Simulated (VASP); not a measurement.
# GaCo3N (P1) in VASP: single point with PBE

Aim: the single point of GaCo3N with PBE.

Program: VASP 6.6.1. These are calculated values, not measurements. Logs are shortened: lines on timing, memory, paths and dates and some standing lists are left out, and cuts for length are marked.

**1. Starting point**

The typed cell holds 5 atoms: a = 3.719 Å, b = 3.709 Å, c = 3.727 Å, α = 90.06°, β = 89.47°, γ = 89.79°.

The cell was built by a generator and needn't be a form met in nature.

**2. Single point, PBE, collinear spin, typed start**

INCAR reads:

```
PREC = Accurate
ENCUT = 520
EDIFF = 1E-6
ISMEAR = -1
SIGMA = 0.1
LREAL = F
LASPH = T
NELM = 150
ALGO = Normal
ISIF = 2
LWAVE = F
LCHARG = F
ISPIN = 2
MAGMOM = 0 1 1.1 1 0
LORBIT = 11
LMAXMIX = 4
GGA = PE
NBANDS = 34
```

KPOINTS reads:

```
Automatic mesh
0
Gamma
  5 5 5
  0 0.5 0.5
```

POSCAR reads:

```
GaCo3N
1.0
    3.7192670000      0.0066860000      0.0172280000
    0.0066860000      3.7094810000     -0.0018780000
    0.0172280000     -0.0018780000      3.7269410000
Ga Co N
1 3 1
Direct
    0.0442720000      0.9996310000      0.9947160000
    0.9817100000      0.5382140000      0.5218020000
    0.5064820000      0.0069210000      0.5436760000
    0.4907790000      0.4874870000      0.9375420000
    0.4806250000      0.5049420000      0.4751460000
```

Potentials or basis: VASP PAW PBE potentials, release 64 (Ga_d, Co, N).

Started as:

```console
> cat potpaw_PBE.64/Ga_d/POTCAR potpaw_PBE.64/Co/POTCAR potpaw_PBE.64/N/POTCAR > POTCAR
> mpirun -np 1 vasp_std > vasp.out
```

OUTCAR:

```text
PREC = Accurate
   ENCUT = 520
   EDIFF = 1E-6
   ISMEAR = -1
   LREAL = F
   LASPH = T
   NELM = 150
   ISIF = 2
   ISPIN = 2
   LORBIT = 11
   GGA = PE

 ion  position               nearest neighbor table
   1  0.044  1.000  0.995-   3 2.39   4 2.47   2 2.47   4 2.53   2 2.62   3 2.62   2 2.68   3 2.68
                             4 2.75   2 2.81   4 2.82   3 2.85
   2  0.982  0.538  0.522-   5 1.87   5 1.88   4 2.39   4 2.46   1 2.47   3 2.48   1 2.62   3 2.62
                             3 2.65   1 2.68   3 2.77   1 2.81   4 2.86   4 2.88
   3  0.506  0.007  0.544-   5 1.87   5 1.88   4 2.31   1 2.39   4 2.42   2 2.48   2 2.62   1 2.62
                             2 2.65   1 2.68   2 2.77   1 2.85   4 2.88   4 2.97
   4  0.491  0.487  0.938-   5 1.73   5 2.00   3 2.31   2 2.39   3 2.42   2 2.46   1 2.47   1 2.53
                             1 2.75   1 2.82   2 2.86   2 2.88   3 2.88   3 2.97
   5  0.481  0.505  0.475-   4 1.73   2 1.87   3 1.87   2 1.88   3 1.88   4 2.00

  LATTYP: Found a triclinic cell.
 ALAT       =     5.2409099059
 B/A-ratio  =     0.7111324863
 C/A-ratio  =     0.7077945562
 COS(alpha) =     0.0010018245
 COS(beta)  =     0.0032655921
 COS(gamma) =     0.7045655378

  Lattice vectors:

 A1 = (   3.7020390000,   0.0085640000,  -3.7097130000)
 A2 = (  -0.0172280000,   0.0018780000,  -3.7269410000)
 A3 = (   0.0066860000,   3.7094810000,  -0.0018780000)

Analysis of symmetry for initial positions (statically):
=====================================================================
 Subroutine PRICEL returns:
 Original cell was already a primitive cell.

 Routine SETGRP: Setting up the symmetry group for a
 triclinic supercell.

 Subroutine GETGRP returns: Found  1 space group operations
 (whereof  1 operations were pure point group operations)
 out of a pool of  2 trial point group operations.

The static configuration has the point symmetry C_1 .

Analysis of symmetry for dynamics (positions and initial velocities):
=====================================================================
 Subroutine PRICEL returns:
 Original cell was already a primitive cell.

 Routine SETGRP: Setting up the symmetry group for a
 triclinic supercell.

 Subroutine GETGRP returns: Found  1 space group operations
 (whereof  1 operations were pure point group operations)
 out of a pool of  2 trial point group operations.

The dynamic configuration has the point symmetry C_1 .

Analysis of structural, dynamic, and magnetic symmetry:
=====================================================================
 Subroutine PRICEL returns:
 Original cell was already a primitive cell.

 Routine SETGRP: Setting up the symmetry group for a
 triclinic supercell.

 Subroutine GETGRP returns: Found  1 space group operations
 (whereof  1 operations were pure point group operations)
 out of a pool of  2 trial point group operations.

The overall configuration has the point symmetry C_1 .

 Subroutine INISYM returns: Found  1 space group operations
 (whereof  1 operations are pure point group operations),
 and found     1 'primitive' translations

----------------------------------------------------------------------------------------

                                     Primitive cell

  volume of cell :      51.4176

  direct lattice vectors                    reciprocal lattice vectors
     3.719267000  0.006686000  0.017228000     0.268876814 -0.000485255 -0.001243143
     0.006686000  3.709481000 -0.001878000    -0.000485255  0.269580436  0.000138084
     0.017228000 -0.001878000  3.726941000    -0.001243143  0.000138084  0.268322379

  length of vectors
     3.719312910  3.709487501  3.726981292     0.268880126  0.269580908  0.268325294

  position of ions in fractional coordinates (direct lattice)
     0.044272000  0.999631000  0.994716000
     0.981710000  0.538214000  0.521802000
     0.506482000  0.006921000  0.543676000
     0.490779000  0.487487000  0.937542000
     0.480625000  0.504942000  0.475146000

  ion indices of the primitive-cell ions
   primitive index   ion index
                 1           1
                 2           2
                 3           3
                 4           4
                 5           5

----------------------------------------------------------------------------------------

 KPOINTS: Automatic mesh

Automatic generation of k-mesh.
 Grid dimensions read from file:
 generate k-points for:    5    5    5

 Generating k-lattice:

  Cartesian coordinates                     Fractional coordinates (reciprocal lattice)
     0.053775363 -0.000097051 -0.000248629     0.200000000 -0.000000000  0.000000000
    -0.000097051  0.053916087  0.000027617    -0.000000000  0.200000000  0.000000000
    -0.000248629  0.000027617  0.053664476     0.000000000 -0.000000000  0.200000000

  Length of vectors
     0.053776025  0.053916182  0.053665059

  Shift w.r.t. Gamma in fractional coordinates (k-lattice)
     0.000000000  0.500000000  0.500000000

 Subroutine IBZKPT returns following result:
 ===========================================

 Found     63 irreducible k-points:

 Following reciprocal coordinates:
            Coordinates               Weight
  0.000000  0.100000  0.100000      2.000000
  0.200000  0.100000  0.100000      2.000000
  0.400000  0.100000  0.100000      2.000000
 -0.400000  0.100000  0.100000      2.000000
 -0.200000  0.100000  0.100000      2.000000
  0.000000  0.300000  0.100000      2.000000
[... 16 lines left out ...]
  0.400000 -0.100000  0.100000      2.000000
 -0.400000 -0.100000  0.100000      2.000000
 [... further k-points ...]
   k-points           NKPTS =     63   k-points in BZ     NKDIM =     63   number of bands    NBANDS=     34
   number of dos      NEDOS =    301   number of ions     NIONS =      5
   total plane-waves  NPLWV =  21952
   dimension x,y,z NGX =    28 NGY =   28 NGZ =   28
   dimension x,y,z NGXF=    56 NGYF=   56 NGZF=   56
   ions per type =               1   3   1
   NGX,Y,Z   is equivalent  to a cutoff of  12.52, 12.55, 12.49 a.u.
   NGXF,Y,Z  is equivalent  to a cutoff of  25.03, 25.10, 24.98 a.u.
 SYSTEM =  unknown system
   PREC   = accura    normal or accurate (medium, high low for compatibility)
   ISTART =      0    job   : 0-new  1-cont  2-samecut
   ICHARG =      2    charge: 1-file 2-atom 10-const
   ISPIN  =      2    spin polarized calculation?
   LNONCOLLINEAR =      F non collinear calculations
   LSORBIT =      F    spin-orbit coupling
   LASPH  =      T    aspherical Exc in radial PAW
   ENCUT  =  520.0 eV  38.22 Ry    6.18 a.u.   6.92  6.90  6.93*2*pi/ulx,y,z
   NELM   =    150;   NELMIN=  2; NELMDL= -5     # of ELM steps
   EDIFF  = 0.1E-05   stopping-criterion for ELM
   LREAL  =      F    real-space projection
   EDIFFG = 0.1E-04   stopping-criterion for IOM
   NSW    =      0    number of steps for IOM
   IBRION =     -1    ionic relax: 0-MD 1-quasi-New 2-CG
   NFREE  =      0    steps in history (QN), initial steepest desc. (CG)
   ISIF   =      2    stress and relaxation
   ISYM   =      2    0-nonsym 1-usesym 2-fastsym
   POTIM  = 0.5000    time-step for ionic-motion
   TEBEG  =    0.0;   TEEND  =   0.0 temperature during run
   PSTRESS=    0.0 pullay stress
   NELECT =      45.0000    total number of electrons
   NUPDOWN=      -1.0000    fix difference up-down
   EMIN   =  10.00;   EMAX   =-10.00  energy-range for DOS
   EFERMI =   0.00;   METHOD = LEGACY
   ISMEAR =    -1;   SIGMA  =   0.10  broadening in eV -4-tet -1-fermi 0-gaus
   EFERMI_NEDOS =   21; number of points for ismear=-14 and -15
   IALGO  =     38    algorithm
   IMIX   =      4    mixing-type and parameters
     AMIX     =   0.40;   BMIX     =  1.00
     AMIX_MAG =   1.60;   BMIX_MAG =  1.00
  volume/ion in A,a.u.               =      10.28        69.40
  Fermi-wavevector in a.u.,A,eV,Ry     =   1.565939  2.959196 33.363744  2.452166
  Thomas-Fermi vector in A             =   2.668341
   LORBIT       =     11    0 simple, 1 ext, 2 COOP (PROOUT), +10 PAW based schemes
   GGA     = PE    functional components
   LHFCALC =     F    Hartree Fock is set to
   AEXX    =    0.0000 exact exchange contribution
   IVDW    =     0    specifies the selected vdW correction
   LEPSILON=     F    determine dielectric tensor
   LRPA    =     F    only Hartree local field effects (RPA)
 spin polarized calculation
  energy-cutoff  :      520.00
  volume of cell :       51.42
 maximum number of plane-waves:      1397
   NGX = 13   NGY = 13   NGZ = 13

 number of electron      45.0000016 magnetization       2.1373542

 Free energy of the ion-electron system (eV)
  ---------------------------------------------------
  ext. energy  EPLUGINS =         0.00000000
  ---------------------------------------------------
  free energy    TOTEN  =       -32.31304438 eV

  energy without entropy =      -32.17117357  energy(sigma->0) =      -32.24210897

 E-fermi :  10.2061     XC(G=0): -13.2122

 val. band max:       10.2045669885   @ k =   0.2000   0.1000   0.1000
 cond. band min:      10.2095624468   @ k =  -0.4000   0.5000   0.1000
 fundamental gap:      0.0049954584
 Fermi energy:        10.2060758992

 spin component 1

 k-point     1 :       0.0000    0.1000    0.1000
  band No.  band energies     occupation
      1      -7.8232      1.00000
      2      -4.8320      1.00000
      3      -4.8312      1.00000
      4      -4.8071      1.00000
      5      -4.8055      1.00000
      6      -4.7994      1.00000
[... 26 lines left out ...]
     33      21.5453      0.00000
     34      22.5087      0.00000

 k-point     2 :       0.2000    0.1000    0.1000
  band No.  band energies     occupation
      1      -7.6493      1.00000
      2      -4.8294      1.00000
      3      -4.8155      1.00000
      4      -4.8069      1.00000
      5      -4.8030      1.00000
      6      -4.7980      1.00000
[... 26 lines left out ...]
     33      20.4974      0.00000
     34      22.3784      0.00000
[... 775 lines left out ...]
     33      20.8424      0.00000
     34      22.0689      0.00000

 k-point    24 :      -0.4000   -0.1000    0.1000
  band No.  band energies     occupation
      1      -7.3350      1.00000
      2      -4.8204      1.00000
      3      -4.8124      1.00000
      4      -4.8045      1.00000
      5      -4.8005      1.00000
      6      -4.7767      1.00000
[... 26 lines left out ...]
     33      20.7847      0.00000
     34      22.1138      0.00000

 [... further k-points ...]

 spin component 2

 k-point     1 :       0.0000    0.1000    0.1000
  band No.  band energies     occupation
      1      -7.7193      1.00000
      2      -4.8403      1.00000
      3      -4.8393      1.00000
      4      -4.8149      1.00000
      5      -4.8131      1.00000
      6      -4.8055      1.00000
[... 26 lines left out ...]
     33      21.6878      0.00000
     34      22.6299      0.00000

 k-point     2 :       0.2000    0.1000    0.1000
  band No.  band energies     occupation
      1      -7.5449      1.00000
      2      -4.8378      1.00000
      3      -4.8234      1.00000
      4      -4.8146      1.00000
      5      -4.8107      1.00000
      6      -4.8044      1.00000
[... 26 lines left out ...]
     33      20.6001      0.00000
     34      22.4607      0.00000
[... 775 lines left out ...]
     33      21.0042      0.00000
     34      22.1995      0.00000

 k-point    24 :      -0.4000   -0.1000    0.1000
  band No.  band energies     occupation
      1      -7.2296      1.00000
      2      -4.8291      1.00000
      3      -4.8197      1.00000
      4      -4.8123      1.00000
      5      -4.8074      1.00000
      6      -4.7847      1.00000
[... 26 lines left out ...]
     33      20.9483      0.00000
     34      22.2391      0.00000

 [... further k-points ...]

------------------------ aborting loop because EDIFF is reached ----------------------------------------

  FORCE on cell =-STRESS in cart. coord.  units (eV):
  Direction    XX          YY          ZZ          XY          YZ          ZX
  --------------------------------------------------------------------------------------
  -------------------------------------------------------------------------------------
  Total        3.0232678      4.1970538      5.5314235     -0.2653404      0.9177763     -1.0226075
  in kB       94.2052247    130.7804765    172.3595236     -8.2680256     28.5979701    -31.8645190
  external PRESSURE =     132.4484083 kB  Pullay stress =       0.0000000 kB

 VOLUME and BASIS-vectors are now :
 -----------------------------------------------------------------------------
  energy-cutoff  :      520.00
  volume of cell :       51.42
      direct lattice vectors                 reciprocal lattice vectors
     3.719267000  0.006686000  0.017228000     0.268876814 -0.000485255 -0.001243143
     0.006686000  3.709481000 -0.001878000    -0.000485255  0.269580436  0.000138084
     0.017228000 -0.001878000  3.726941000    -0.001243143  0.000138084  0.268322379

 POSITION                                       TOTAL-FORCE (eV/Angst)
 -----------------------------------------------------------------------------------
      0.18848      3.70654      3.70613        -1.195014      0.177428      0.560935
      3.66383      2.00208      1.96063         0.540326     -0.535863     -1.373161
      1.89315      0.02804      2.03496         0.109680     -0.232041     -2.090002
      1.84475      1.80984      3.50170         0.126225      0.480368      5.029039
      1.79913      1.87539      1.77817         0.418784      0.110109     -2.126811
 -----------------------------------------------------------------------------------
    total drift:                                0.000299      0.000552      0.000027

  FREE ENERGIE OF THE ION-ELECTRON SYSTEM (eV)
  ---------------------------------------------------
  free  energy   TOTEN  =       -32.3130443750 eV

  energy  without entropy=      -32.1711735704  energy(sigma->0) =      -32.24210897

 total charge

# of ion       s       p       d       tot
------------------------------------------
    1        0.862   0.811  10.024  11.697
    2        0.418   0.582   7.516   8.515
    3        0.431   0.594   7.528   8.552
    4        0.455   0.634   7.557   8.646
    5        1.244   2.535   0.000   3.779
--------------------------------------------------
tot          3.410   5.156  32.625  41.190

 magnetization (x)

# of ion       s       p       d       tot
------------------------------------------
    1       -0.006  -0.018  -0.007  -0.031
    2        0.003  -0.000   0.702   0.705
    3        0.003   0.001   0.696   0.700
    4        0.004   0.008   0.716   0.728
    5        0.001   0.050   0.000   0.051
--------------------------------------------------
tot          0.005   0.041   2.108   2.153
```

It took 2.5 min on 1 thread of Intel Xeon Platinum 8559C (Emerald Rapids), shared host; peak memory 0.29 GiB.

What came out:

```yaml
Free_energy: -32.3130 eV
Pressure: 13.2 GPa
Largest_force: 5.054 eV/Å
Band_gap_on_the_k_mesh: none (metal or under the smearing width)
Net_moment: 2.14 μB per cell
Site_moments: Ga -0.03; Co +0.70, +0.73; N +0.05 μB
Valence_electrons_inside_the_program's_atomic_spheres: Ga 11.70; Co 8.52, 8.55, 8.65; N 3.78
```

Forces on the atoms (eV/Å):
```
Ga  -1.195  0.177  0.561
Co   0.540 -0.536 -1.373
Co   0.110 -0.232 -2.090
Co   0.126  0.480  5.029
N    0.419  0.110 -2.127
```

Caveat: forces of over 1 eV/Å show positions far from the minimum, so gaps and moduli don't describe the material at rest. With open d or f shells a metallic result of PBE can be an artefact of self-interaction; +U or a hybrid may open a gap.
